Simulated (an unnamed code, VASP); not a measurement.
**ZrC (ZrC strained to the junction's net) in two plane-wave programs**

One calculation is typed for both programs; each brings its own data sets. How far apart do they land? The cell is generated by rule, not measured, and may not be a known phase. The structure shown is the end of the unnamed-code relaxation below.

Calculated with the unnamed code; plane waves, with VASP 6.6.1 beside it; PBE.

## 1. The starting structure

Symmetry: R-3m, No. 166, trigonal system. Conventional cell: a = 3.274 Å, b = 3.274 Å, c = 8.234 Å, α = 90.00°, β = 90.00°, γ = 120.00°. Nearest to Zr lie 6 C at 2.34 Å. Nearest to C lie 6 Zr at 2.34 Å. Farther neighbours are not listed.

## 2. The unnamed code: relaxation, PBE

The unnamed code runs on its default PAW (the set named soft_2) files.

This run makes the geometry at which the two programs are then compared.

The input, input.yaml:

```yaml
crystal:
  lattice:
    - [3.274, 0.0, 0.0]
    - [-1.637, 2.835367172, 0.0]
    - [0.0, 0.0, 8.2547902237]
  atoms:
    - { symbol: Zr, position: [0.0, 0.0, 0.0] }
    - { symbol: C, position: [0.3333333333, 0.6666666667, 0.1666666667] }
    - { symbol: Zr, position: [0.6666666667, 0.3333333333, 0.3333333333] }
    - { symbol: C, position: [0.0, 0.0, 0.5] }
    - { symbol: Zr, position: [0.3333333333, 0.6666666667, 0.6666666667] }
    - { symbol: C, position: [0.6666666667, 0.3333333333, 0.8333333333] }
kpoints:
  mp_grid: { grid: [12, 12, 4] }
scf:
  occupations: { method: fermi_dirac, width: 0.1 }
  max_iter: 150
hamiltonian:
  xc: pbe
relax:
  f_tol: 0.01
  max_steps: 40
  cell: { fix: [a, b, angles] }
```

Launch:

```bash
dft run input.yaml --threads 4 --pin off --max-ram 10240MiB --backend cpu --events-out ev --progress --plain --runs-dir out
```

Numbers of over 12 decimals in the logs are rounded to 6 here.

Log:

```text
Engine: dft, aarch64-unknown-linux-gnu
Pseudopotentials: kind: paw
Pseudopotential: Zr, paw, valence charge 12, recommended cutoff 420 eV (normal), Zr.paw
Pseudopotential: C, paw, valence charge 4, recommended cutoff 420 eV (normal), C.paw
Functional definition: PBE
  parameter kappa = 0.804
  parameter beta = 0.066725
  exchange = pbe_x(kappa = kappa, mu = beta*pi^2/3)
  correlation = pbe_c(beta = beta)
Crystal: 6 atoms, lattice volume = 76.629 Å³
Basis set: ecut = 420 eV, 1515 PW (Γ), exchange–correlation on 48×48×120 points (8 copies of the dense FFT grid, shifted against one another)
Bands: 30, of which v1, the nominal top of the filled ones, is band 24 counted from 1 (23 counted from 0)
Symmetry: 36 space group operations
Space group: R-3m (ITA 166), of the structure as read, at distance tolerance 4.2e-5 Å
k-points: 69 of 576
Non-local potential: Zr, projectors of the file, l = 0: 3, l = 1: 2, l = 2: 2, l = 3: 2
Non-local potential: C, projectors of the file, l = 0: 2, l = 1: 2, l = 2: 1
PAW form: soft (Blöchl's): semilocal exchange-correlation on the pseudo side does not see the compensation charge
PAW one-centre angular grid: Zr, 590 points (default); XC on 64 Gauss nodes
PAW one-centre angular grid: C, 110 points (default); XC on 64 Gauss nodes
Initial density: superposition of atomic densities (neutral atoms: chi_scale 0, normalization atom), corrected by the library's trained network
Initial wavefunctions: pseudopotential atomic-orbital guess
Functional: x = pbe(κ = 0.804, μ = 0.219515), c = pbe(β = 0.066725)
SCF iter   1: F=—  HF=-13309.434880 eV  |F-HF|=—  |Δ(HF+E_count)|=         —  Δρ=1.09e-3  dr2=5.34e-4  ethr=1.77e-3  ⟨swp⟩=4.3  Hψ=8049  notcnv=0
preconditioner: auto → Kerker (q_TF=auto, 2.524 Å⁻¹)  [metal: Δε(μ)=0.034 eV  Ē_g=16.665 eV  σ=0.100 eV  W_gap=0.09  n_scr=24 (ndim 8)  ℏωp=27.5 eV  f_vac=0.000  D(μ)=0.88/eV (n_scr^D=2)]
SCF iter   2: F=—  HF=-13309.433175 eV  |F-HF|=—  |Δ(HF+E_count)|=   1.71e-3  Δρ=5.43e-4  dr2=8.62e-5  ethr=1.11e-6  ⟨swp⟩=2.0  Hψ=4266  notcnv=0
SCF iter   3: F=—  HF=-13309.433249 eV  |F-HF|=—  |Δ(HF+E_count)|=   7.41e-5  Δρ=1.78e-4  dr2=1.15e-5  ethr=1.80e-7  ⟨swp⟩=2.4  Hψ=2806  notcnv=0
SCF iter   4: F=—  HF=-13309.433254 eV  |F-HF|=—  |Δ(HF+E_count)|=   4.97e-6  Δρ=2.58e-5  dr2=4.94e-7  ethr=2.39e-8  ⟨swp⟩=2.5  Hψ=3246  notcnv=0
iter 5 did not close the SCF: its close was put off for the readings that it lacked (scf_convergence_deferred on its scf_iter line)
SCF iter   5: F=-13309.433254 eV  HF=-13309.433254 eV  |F-HF|=3.36e-9  |Δ(HF+E_count)|=   2.43e-8  Δρ=8.99e-6  dr2=4.04e-8  ethr=1.03e-9  ⟨swp⟩=2.0  Hψ=2855  notcnv=0
SCF iter   6: F=-13309.433254 eV  HF=-13309.433254 eV  |F-HF|=5.09e-11  |Δ(HF+E_count)|=   2.11e-9  Δρ=1.63e-6  dr2=1.61e-9  ethr=8.42e-11  ⟨swp⟩=2.0  Hψ=6835  notcnv=0
SCF 1 converged in 6 iterations: F = -13309.433254 eV  dr2 = 1.61e-9
  greatest PAW one-centre occupation: 0.996 electrons in one spin orbital (limit 2), on the Zr atom at site 4 (counted from 0), in its partial waves of l = 0
relax step   1: F+E_penalty+E_count = -13309.43325437 eV  Δ(F+E_penalty+E_count) = +0.000e0 eV  max|allowed force component| = 2.425e-26 eV/Å  Δτ_max = 0.0000 Å  P = +5.042 GPa  Ω = 76.629 Å³  fix = [a, b, alpha, beta, gamma]  reactions: a +8.157, b +8.157 GPa  (6 SCF iters, dr2 threshold 1.00e-7 eV, accepted)
[...]
relax step   2: F+E_penalty+E_count = -13309.43274096 eV  Δ(F+E_penalty+E_count) = +5.134e-4 eV  max|allowed force component| = 2.182e-26 eV/Å  Δτ_max = 0.0000 Å  P = +6.695 GPa  Ω = 76.120 Å³  energy of the carried Pulay correction = +6.410e-4 eV  fix = [a, b, alpha, beta, gamma]  (4 SCF iters, dr2 threshold 6.00e-7 eV, rejected (line search))
[...]
relax step   3: F+E_penalty+E_count = -13309.43422500 eV  Δ(F+E_penalty+E_count) = -9.706e-4 eV  max|allowed force component| = 1.782e-28 eV/Å  Δτ_max = 0.0000 Å  P = +5.667 GPa  Ω = 76.435 Å³  energy of the carried Pulay correction = +2.442e-4 eV  fix = [a, b, alpha, beta, gamma]  reactions: a +8.504, b +8.504 GPa  (7 SCF iters, accepted)
[...]
relax step   4: F+E_penalty+E_count = -13309.43397827 eV  Δ(F+E_penalty+E_count) = +2.467e-4 eV  max|allowed force component| = 1.953e-27 eV/Å  Δτ_max = 0.0000 Å  P = +5.662 GPa  Ω = 76.435 Å³  fix = [a, b, alpha, beta, gamma]  reactions: a +8.501, b +8.501 GPa  stress off target by 1.56e-2 GPa on what of the cell is left free  SCF on the basis re-selected at this cell (its energy is not comparable with the rows above)  (3 SCF iters)
basis re-selected at this cell: Δ(F+E_penalty+E_count) = +2.467e-4 eV, ΔP = -0.005 GPa vs the last step (what re-selecting the basis moved, of the pressure what is left beyond the Pulay correction that the steps carried, after the strain that the cell walked since its last selection, with what the two solves' SCF thresholds leave and, on support functions, any second-order correction that the steps lacked; it is no m [...]
SCF converged after 3 iterations
Free energy (F): -13309.433978 eV
Harris-Foulkes:  -13309.433978 eV  (|F-HF|=2.40e-10)
Internal energy: -13309.403776 eV  (E = F + TS)
E sigma→0 (E₀):  -13309.418877 eV
Entropy (-TS):   -0.030202 eV (-5.034 meV/atom)
Fermi energy:    15.202723 eV
--- Per-component energies (eV) ---
  E_band       = -130.039909
  E_kinetic    = 1271.727735
  E_local      = -1755.070161  (includes V_loc(G=0)·N_el)
  E_nonlocal   = 313.571110
  E_hartree    = 528.187757
  E_xc         = -635.592163
  E_vxc        = -760.061513  (∫ρ·V_xc dr)
  E_paw        = -9156.286041  (= ΣΔE_a)
  E_vpaw       = -256.582690  (= ΣTr[D̂ρ^β])
  E_aug_tail   = 0.000099  (compensation charges beyond the density's cutoff)
  E_ewald      = -3875.942112
  E_smearing   = -0.030202  (= −TS)
  E_closure    = -0.000000  (closes the sum)
  Σ components = -13309.433978   (vs F -13309.433978, Δ=0.00e0)
--- Forces (eV/Å), atoms counted from 1 ---
  atom   1  Zr     0.00000000     0.00000000     0.00000000
  atom   2  C      0.00000000    -0.00000000     0.00000000
  atom   3  Zr    -0.00000000     0.00000000    -0.00000000
  atom   4  C     -0.00000000    -0.00000000     0.00000000
  atom   5  Zr     0.00000000     0.00000000     0.00000000
  atom   6  C     -0.00000000    -0.00000000    -0.00000000
  max |Σ_I F_I| component: 7.10e-27 eV/Å
--- Stress (GPa, compression-positive) ---
        8.501095       0.000000       0.000000
        0.000000       8.501095       0.000000
       -0.000000       0.000000      -0.015628
  P = ⅓ Tr σ = 5.6622 GPa (56.622 kbar)
--- Relaxed structure (3 steps of the walk, 2 accepted, 1 SCFs on fresh bases) ---
  F+E_penalty+E_count = -13309.43397827 eV   max|allowed force component| = 1.953e-27 eV/Å   (the final SCF, on the basis selected at the relaxed cell)
  cell:  # Å, volume = 76.4346 Å³
    - [3.274000, 0, 0]
    - [-1.637000, 2.835367, 0]
    - [0, 0, 8.233831]
  atoms:
    - { symbol: Zr, position: [0, 0, 0] }
    - { symbol: C, position: [0.333333, 0.666667, 0.166667] }
    - { symbol: Zr, position: [0.666667, 0.333333, 0.333333] }
    - { symbol: C, position: [0, 0, 0.500000] }
    - { symbol: Zr, position: [0.333333, 0.666667, 0.666667] }
    - { symbol: C, position: [0.666667, 0.333333, 0.833333] }
```

Elapsed: 7.4 s, on 4 threads of Arm Neoverse V1, shared host; peak memory 0.54 GiB.

The column dr2 measures how far the density is from self-consistency, as an energy; F and HF (Harris–Foulkes) agree once it is small.

## 3. VASP: single point, PBE

The same cell, functional, mesh and smearing now go to VASP, with its own data sets.

Lines of VASP's logs that name or quote its potential files are left out.

The input, INCAR:

```
SYSTEM = ZrC
PREC = Accurate
ENCUT = 600
EDIFF = 1E-06
NELM = 120
ISMEAR = -1
SIGMA = 0.1
LREAL = .FALSE.
ALGO = Normal
GGA = PE
NBANDS = 30
LASPH = .TRUE.
LORBIT = 11
LWAVE = .FALSE.
LCHARG = .FALSE.
ISIF = 2
GGA_COMPAT = .FALSE.
KPAR = 2
```

The input, POSCAR:

```
ZrC
1.0
    3.2740000000      0.0000000000      0.0000000000
   -1.6370000000      2.8353671720      0.0000000000
    0.0000000000      0.0000000000      8.2338311801
Zr C
3 3
Direct
    0.0000000000      0.0000000000      0.0000000000
    0.6666666667      0.3333333333      0.3333333333
    0.3333333333      0.6666666667      0.6666666667
    0.3333333333      0.6666666667      0.1666666667
    0.0000000000      0.0000000000      0.5000000000
    0.6666666667      0.3333333333      0.8333333333
```

The input, KPOINTS:

```
Automatic mesh
0
Gamma
12 12 4
0 0 0
```

Potentials, in the order of the species: Zr_sv and C (PBE family, release 64).

Launch:

```bash
mpirun -np 2 vasp_std
```

Log:

```text
[banner, memory and clock lines left out]
running    2 mpi-ranks, on    1 nodes
 distrk:  each k-point on    1 cores,    2 groups
 distr:  one band on    1 cores,    1 groups

 POSCAR found type information on POSCAR ZrC
 POSCAR found :  2 types and       6 ions
 LDA part: xc-table for (Slater+PW92), standard interpolation
 POSCAR, INCAR and KPOINTS ok, starting setup
 FFT: planning ... GRIDC
 FFT: planning ... GRID_SOFT
 FFT: planning ... GRID
 WAVECAR not read
 entering main loop
       N       E                     dE             d eps       ncg     rms          rms(c)
DAV:   1     0.475268320511E+03    0.47527E+03   -0.28180E+04  4140   0.181E+03
DAV:   2    -0.247154581658E+02   -0.49998E+03   -0.48079E+03  4820   0.467E+02
DAV:   3    -0.664000445847E+02   -0.41685E+02   -0.40264E+02  6800   0.109E+02
DAV:   4    -0.685853771209E+02   -0.21853E+01   -0.21822E+01  5972   0.224E+01
DAV:   5    -0.686451472108E+02   -0.59770E-01   -0.59763E-01  5844   0.370E+00    0.366E+01
DAV:   6    -0.585088020080E+02    0.10136E+02   -0.64728E+01  4696   0.342E+01    0.152E+01
DAV:   7    -0.583282523318E+02    0.18055E+00   -0.46314E+00  6198   0.930E+00    0.898E+00
DAV:   8    -0.583392603588E+02   -0.11008E-01   -0.30833E-01  5384   0.324E+00    0.903E-01
DAV:   9    -0.583315615852E+02    0.76988E-02   -0.10505E-01  5696   0.117E+00    0.564E-01
DAV:  10    -0.583313881059E+02    0.17348E-03   -0.10951E-02  5226   0.713E-01    0.221E-01
DAV:  11    -0.583314083730E+02   -0.20267E-04   -0.50822E-04  6068   0.145E-01    0.615E-02
DAV:  12    -0.583313929776E+02    0.15395E-04   -0.40569E-05  5156   0.508E-02    0.140E-02
DAV:  13    -0.583313949752E+02   -0.19977E-05   -0.70006E-06  5072   0.187E-02    0.139E-03
DAV:  14    -0.583313946821E+02    0.29316E-06   -0.31260E-07  3168   0.429E-03
   1 F= -.58331395E+02 E0= -.58316280E+02  d E =-.302288E-01
```

OUTCAR, selected parts (step 3):

```text
ion  position               nearest neighbor table
   1  0.000  0.000  0.000-   4 2.34   6 2.34   6 2.34   4 2.34   6 2.34   4 2.34   2 3.33   3 3.33
                             3 3.33   2 3.33   2 3.33   3 3.33
   2  0.667  0.333  0.333-   4 2.34   4 2.34   4 2.34   5 2.34   5 2.34   5 2.34   1 3.33   1 3.33
                             1 3.33   3 3.33   3 3.33   3 3.33
   3  0.333  0.667  0.667-   6 2.34   6 2.34   6 2.34   5 2.34   5 2.34   5 2.34   1 3.33   1 3.33
                             1 3.33   2 3.33   2 3.33   2 3.33
   4  0.333  0.667  0.167-   2 2.34   2 2.34   2 2.34   1 2.34   1 2.34   1 2.34
   5  0.000  0.000  0.500-   2 2.34   3 2.34   2 2.34   3 2.34   2 2.34   3 2.34
   6  0.667  0.333  0.833-   3 2.34   3 2.34   3 2.34   1 2.34   1 2.34   1 2.34

  LATTYP: Found a hexagonal cell.
 ALAT       =     3.2740000000
 C/A-ratio  =     2.5149148381

 Subroutine GETGRP returns: Found 12 space group operations
 (whereof 12 operations were pure point group operations)

The static configuration has the point symmetry D_3d.

 Found     69 irreducible k-points:

   k-points           NKPTS =     69   k-points in BZ     NKDIM =     69   number of bands    NBANDS=     30

   dimension x,y,z NGX =    28 NGY =   28 NGZ =   70
   dimension x,y,z NGXF=    56 NGYF=   56 NGZF=  140

   ENCUT  =  600.0 eV  44.10 Ry    6.64 a.u.   6.54  6.54 16.45*2*pi/ulx,y,z

   NELECT =      48.0000    total number of electrons

 k-points in reciprocal lattice and weights: Automatic mesh
   0.00000000  0.00000000  0.00000000       0.002
   0.08333333  0.00000000  0.00000000       0.010
   0.16666667  0.00000000  0.00000000       0.010
   0.25000000  0.00000000  0.00000000       0.010
   0.33333333  0.00000000  0.00000000       0.010
   0.41666667  0.00000000  0.00000000       0.010
   0.50000000  0.00000000  0.00000000       0.005
   0.08333333  0.08333333  0.00000000       0.010
   0.16666667  0.08333333  0.00000000       0.021
[...]
0.33333333  0.25000000  0.50000000       0.021
   0.33333333  0.33333333  0.50000000       0.003

 average (electrostatic) potential at core
       1 -72.9500       2 -72.9500       3 -72.9500       4 -43.8161       5 -43.8161
       6 -43.8161

 E-fermi :   9.8489

 k-point     1 :       0.0000    0.0000    0.0000
  band No.  band energies     occupation
    ...
     17       5.7940      2.00000
     18       7.5080      2.00000
     19       7.5080      2.00000
     20       7.5080      2.00000
     21       7.5080      2.00000
     22      10.6601      0.00060
     23      10.7014      0.00040
     24      10.8296      0.00011
     25      10.8296      0.00011
     26      11.0379      0.00001
    ...

 k-point     2 :       0.0833    0.0000    0.0000
  band No.  band energies     occupation
    ...
     19       7.4124      2.00000
     20       7.6852      2.00000
     21       7.7710      2.00000
     22       9.7629      1.40542
     23       9.9586      0.50057
     24      10.1697      0.07775
     25      10.8546      0.00009
     26      11.4879      0.00000
     27      11.6299      0.00000
     28      12.3347      0.00000
    ...

 k-point     3 :       0.1667    0.0000    0.0000
  band No.  band energies     occupation
    ...
     20       7.6938      2.00000
     21       8.1929      2.00000
     22       8.3819      2.00000
     23       9.0210      1.99949
     24       9.3735      1.98292
     25      11.0096      0.00002
     26      11.3956      0.00000
     27      12.0704      0.00000
     28      12.2618      0.00000
     29      12.8278      0.00000
    ...

  Total        4.1420976      4.1420976      0.0835084      0.0000000     -0.0000000      0.0000000
  in kB       86.8242364     86.8242364      1.7504553      0.0000000     -0.0000000      0.0000000
  external PRESSURE =      58.4663093 kB  Pullay stress =       0.0000000 kB

  energy-cutoff  :      600.00
  volume of cell :       76.43
      direct lattice vectors                 reciprocal lattice vectors
     3.274000000  0.000000000  0.000000000     0.305436775  0.176344004  0.000000000
    -1.637000000  2.835367172  0.000000000     0.000000000  0.352688008  0.000000000
     0.000000000  0.000000000  8.233831180     0.000000000  0.000000000  0.121450146

 POSITION                                       TOTAL-FORCE (eV/Angst)
 -----------------------------------------------------------------------------------
      0.00000      0.00000      0.00000         0.000000      0.000000     -0.000000
      1.63700      0.94512      2.74461        -0.000000      0.000000     -0.000000
     -0.00000      1.89024      5.48922        -0.000000      0.000000      0.000000
     -0.00000      1.89024      1.37231         0.000000     -0.000000     -0.000000
      0.00000      0.00000      4.11692         0.000000      0.000000     -0.000000
      1.63700      0.94512      6.86153         0.000000      0.000000     -0.000000
 -----------------------------------------------------------------------------------
    total drift:                               -0.000000      0.000000      0.000000

  FREE ENERGIE OF THE ION-ELECTRON SYSTEM (eV)
  ---------------------------------------------------
  free  energy   TOTEN  =       -58.3313946821 eV

  energy  without entropy=      -58.3011658529  energy(sigma->0) =      -58.31628027

 total charge
# of ion       s       p       d       tot
------------------------------------------
    1        2.179   6.048   1.653   9.879
    2        2.179   6.048   1.653   9.879
    3        2.179   6.048   1.653   9.879
    4        0.887   1.485   0.000   2.372
    5        0.887   1.485   0.000   2.372
    6        0.887   1.485   0.000   2.372
--------------------------------------------------
tot          9.197  22.600   4.958  36.754

[... 3 further parts left out ...]
```

The run ends at a pressure of 5.85 GPa.

## 4. Comparison

Known differences besides the potentials themselves: the cutoff is 420 eV in the unnamed code and 600 eV in VASP; the unnamed code's pressure holds a Pulay correction, VASP's none. Total energies have different zeros and are not compared.

Both answers:

```csv
quantity,unnamed code,VASP,difference
pressure (GPa),5.66,5.85,-0.18
```

## 5. Outcome

```
difference in pressure (single point, PBE) : -0.18 GPa
```

What this shows: The difference in pressure is -0.18 GPa (single point, PBE), within the 1 GPa picked in this series as the mark of a large difference. How closely two codes agree says nothing of how well the functional describes the real material.

[Lines on the potential files, build, host, timing and source positions are cut from VASP's logs without a mark.]

[Logs are printed without paths, hosts, clocks, repeated set-up lines and the standing remarks that a program may print on its own settings, such as how far it seeks lower states.]

[Hosts, paths, dates, database ids (printed as entryN), source tags and the programs' standing remarks are cut or masked in the printed files.]

[VASP runs that did not converge can be left out without a line of their own.]
